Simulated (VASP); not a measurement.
Input:

```
CELL_PARAMETERS angstrom
      0.00000     3.06297     3.06297
      3.06297     0.00000     3.06297
      3.06297     3.06297     0.00000
ATOMIC_POSITIONS crystal
  Cd 0.00000 0.00000 0.00000
  Se 0.25000 0.25000 0.25000
```

All values below come from r2SCAN meta-GGA, VASP's PBE PAW potentials (set 64) (plane waves; VASP 6.6.1). Settings: 480 eV cut-off, 10×10×10 Γ-centred mesh, Gaussian smearing of 0.050 eV, potentials Cd Se.

Stress in GPa, positive for a compressed cell; the cube axes lie along x, y and z, and the ions stay on their sites.

```tsv
strain	σxx	σyy	σzz
none	0.41	0.41	0.41
εxx = +0.5 %, εyy = +0.5 %	-0.14	-0.14	-0.05
εxx = -0.5 %, εyy = -0.5 %	0.99	0.99	0.91
εxx = +1.0 %, εyy = +1.0 %	-0.67	-0.67	-0.50
εxx = -1.0 %, εyy = -1.0 %	1.59	1.59	1.43
εxx = +1.5 %, εyy = +1.5 %	-1.17	-1.17	-0.91
εxx = -1.5 %, εyy = -1.5 %	2.22	2.22	1.99
εxx = +2.0 %, εyy = +2.0 %	-1.66	-1.66	-1.30
εxx = -2.0 %, εyy = -2.0 %	2.88	2.88	2.57
```

Fit C11 and C12 to these rows, and predict the stress for εxx = +3.0 %, εyy = +3.0 %.

Least squares on Δσ_i = −C11 ε_i − C12 (ε_j + ε_k) over all components shown gives C11 = 65 GPa and C12 = 48 GPa, and so σxx, σyy, σzz = -2.99, -2.99, -2.49 GPa. The run gave -2.56, -2.56, -2.02 GPa; the difference holds the non-linear terms and numerical noise.

Left out are shears, moved atoms, failed runs and, from the fit, strains of 2.5 % or more.

The compound is CdSe in the zinc blende structure, whereas wurtzite is the usual form.
